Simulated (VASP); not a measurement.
Input of a VASP 6.6.1 run:

File INCAR:

```
PREC = Accurate
ENCUT = 520
EDIFF = 1E-6
ISMEAR = 0
SIGMA = 0.1
LREAL = F
LASPH = T
NELM = 100
ALGO = Normal
ISIF = 2
LWAVE = F
LCHARG = F
GGA = PE
NBANDS = 36
```

KPOINTS

```
Automatic mesh
0
Gamma
  3 3 1
```

POSCAR

```
LuB2Os3
1.0
    5.5421800000      0.0000000000      0.0000000000
   -2.8555110000      5.6695750000      0.0000000000
    0.0000000000      0.0000000000     14.4999070000
B Os Lu
2 3 1
Direct
    0.8196626420      0.5889884162      0.1316482926
    0.4299480562      0.8012410101      0.0871749729
    0.0367773159      0.5736726298      0.0374898956
    0.5806244171      0.1870597002      0.1248454904
    0.5175918689      0.5488601879      0.0365394757
    0.0221982616      0.0693300644      0.0285082518
```

Potentials or basis: VASP PAW PBE potentials, release 64 (B, Os, Lu).

The run is started by

```console
$ cat potpaw_PBE.64/B/POTCAR potpaw_PBE.64/Os/POTCAR potpaw_PBE.64/Lu/POTCAR > POTCAR
$ mpirun -np 1 vasp_std > vasp.out
```

**Question.** Estimate the band gap on the k mesh.

**Answer.** None (metal or under the smearing width).

**Question.** What does it give for the largest force?

**Answer.** 2.418 eV/Å.

Forces in eV/Å, atoms in the order of the input:
```
B   -1.584 -1.157  1.359
B   -0.026  2.079  0.193
Os   1.165 -0.519 -0.907
Os  -0.042  0.338 -2.393
Os   0.691 -0.530  0.669
Lu  -0.203 -0.212  1.079
```

Caveat: the k mesh is coarse (spacing up to 0.42 Å⁻¹), so the values aren't converged. Spin-orbit coupling is left out, which matters for the levels of Lu, Os.

The PBE single point behind this (6 atoms in its input) took 4.7 min (wall time) on one MPI rank of Intel Xeon Platinum 8488C (Sapphire Rapids). The host was shared, so the time is rough.
